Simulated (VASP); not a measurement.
# AgBr: band edges against strain on one scale

AgBr, interface, 32 atoms in the cell. PBE, strained superlattice; PAW potentials Ag, Br (PBE set).

Units of each material: 4; Strain of each half: 0.01.

## Input

INCAR.step1:
```
PREC = Accurate
ENCUT = 380
EDIFF = 1E-7
ISMEAR = 0
SIGMA = 0.05
ALGO = Normal
LREAL = False
LASPH = True
NELM = 100
LWAVE = False
LCHARG = False
IBRION = 2
NSW = 30
ISIF = 3
EDIFFG = -0.005
KPAR = 4
```

INCAR.step2:
```
PREC = Accurate
ENCUT = 320
EDIFF = 1E-6
ISMEAR = 0
SIGMA = 0.05
ALGO = Normal
LREAL = False
LASPH = True
NELM = 100
LWAVE = False
LCHARG = False
LVHAR = True
KPAR = 4
```

INCAR.step4, as INCAR.step2 but for:
```
+ NCORE = 1
```

KPOINTS.step1:
```
k-points
0
Gamma
  7 7 7
```

KPOINTS.step2:
```
k-points
0
Gamma
  6 6 4
```

KPOINTS.step4:
```
k-points
0
Gamma
  6 6 1
```

POSCAR.step1:
```
AgBr
1.0
    0.0000000000      2.8701500000      2.8701500000
    2.8701500000      0.0000000000      2.8701500000
    2.8701500000      2.8701500000      0.0000000000
Ag Br
1 1
Direct
    0.0000000000      0.0000000000      0.0000000000
    0.5000000000      0.5000000000      0.5000000000
```

POSCAR.step2:
```
AgBr
1.0
    4.1158676124      0.0000000000      0.0000000000
    0.0000000000      4.1158676124      0.0000000000
    0.0000000000      0.0000000000      5.7625086404
Ag Br
2 2
Direct
    0.0000000000      0.0000000000      0.0000000000
    0.5000000000      0.5000000000      0.5000000000
    0.5000000000      0.5000000000      0.0000000000
    0.0000000000      0.0000000000      0.5000000000
```

POSCAR.step3:
```
AgBr
1.0
    4.1158676124      0.0000000000      0.0000000000
    0.0000000000      4.1158676124      0.0000000000
    0.0000000000      0.0000000000      5.8789229564
Ag Br
2 2
Direct
    0.0000000000      0.0000000000      0.0000000000
    0.5000000000      0.5000000000      0.5000000000
    0.5000000000      0.5000000000      0.0000000000
    0.0000000000      0.0000000000      0.5000000000
```

POSCAR.step4:
```
AgBr
1.0
    4.1158676124      0.0000000000      0.0000000000
    0.0000000000      4.1158676124      0.0000000000
    0.0000000000      0.0000000000     46.5657263872
Ag Br
16 16
Direct
    0.0000000000      0.0000000000      0.0000000000
    0.5000000000      0.5000000000      0.0618750000
    0.0000000000      0.0000000000      0.1237500000
    0.5000000000      0.5000000000      0.1856250000
    0.0000000000      0.0000000000      0.2475000000
    0.5000000000      0.5000000000      0.3093750000
    0.0000000000      0.0000000000      0.3712500000
    0.5000000000      0.5000000000      0.4331250000
    0.0000000000      0.0000000000      0.4950000000
    0.5000000000      0.5000000000      0.5581250000
    0.0000000000      0.0000000000      0.6212500000
    0.5000000000      0.5000000000      0.6843750000
    0.0000000000      0.0000000000      0.7475000000
    0.5000000000      0.5000000000      0.8106250000
    0.0000000000      0.0000000000      0.8737500000
    0.5000000000      0.5000000000      0.9368750000
    0.5000000000      0.5000000000      0.0000000000
    0.0000000000      0.0000000000      0.0618750000
    0.5000000000      0.5000000000      0.1237500000
    0.0000000000      0.0000000000      0.1856250000
    0.5000000000      0.5000000000      0.2475000000
    0.0000000000      0.0000000000      0.3093750000
    0.5000000000      0.5000000000      0.3712500000
    0.0000000000      0.0000000000      0.4331250000
    0.5000000000      0.5000000000      0.4950000000
    0.0000000000      0.0000000000      0.5581250000
    0.5000000000      0.5000000000      0.6212500000
    0.0000000000      0.0000000000      0.6843750000
    0.5000000000      0.5000000000      0.7475000000
    0.0000000000      0.0000000000      0.8106250000
    0.5000000000      0.5000000000      0.8737500000
    0.0000000000      0.0000000000      0.9368750000
```

Commands (each step's output is kept before the next begins):
```
cat potpaw_PBE.64/Ag/POTCAR potpaw_PBE.64/Br/POTCAR > POTCAR
cp INCAR.step1 INCAR
cp KPOINTS.step1 KPOINTS
cp POSCAR.step1 POSCAR
mpirun -np 4 vasp_std > vasp.out
rm WAVECAR CHG
cp INCAR.step2 INCAR
cp KPOINTS.step2 KPOINTS
cp POSCAR.step2 POSCAR
mpirun -np 4 vasp_std > vasp.out
rm WAVECAR CHG
cp POSCAR.step3 POSCAR
mpirun -np 4 vasp_std > vasp.out
rm WAVECAR CHG
cp INCAR.step4 INCAR
cp KPOINTS.step4 KPOINTS
cp POSCAR.step4 POSCAR
mpirun -np 4 vasp_std > vasp.out
```

## Result

- Valence top per relative strain along the stack (eV): -4.25
- Conduction bottom per relative strain (eV): -3.86
- Valence top by core potentials (eV): -4.25

Limits: the edges are the highest filled and the lowest empty level on the mesh run, without spin-orbit coupling; the atoms keep their relative places in the strained layers; where strain splits an edge, another branch can lead in the pressed half than in the stretched one.

VASP 6.6.1 took 262 s on 4 cores (AMD EPYC 9R45 (Zen 5)), a shared host.
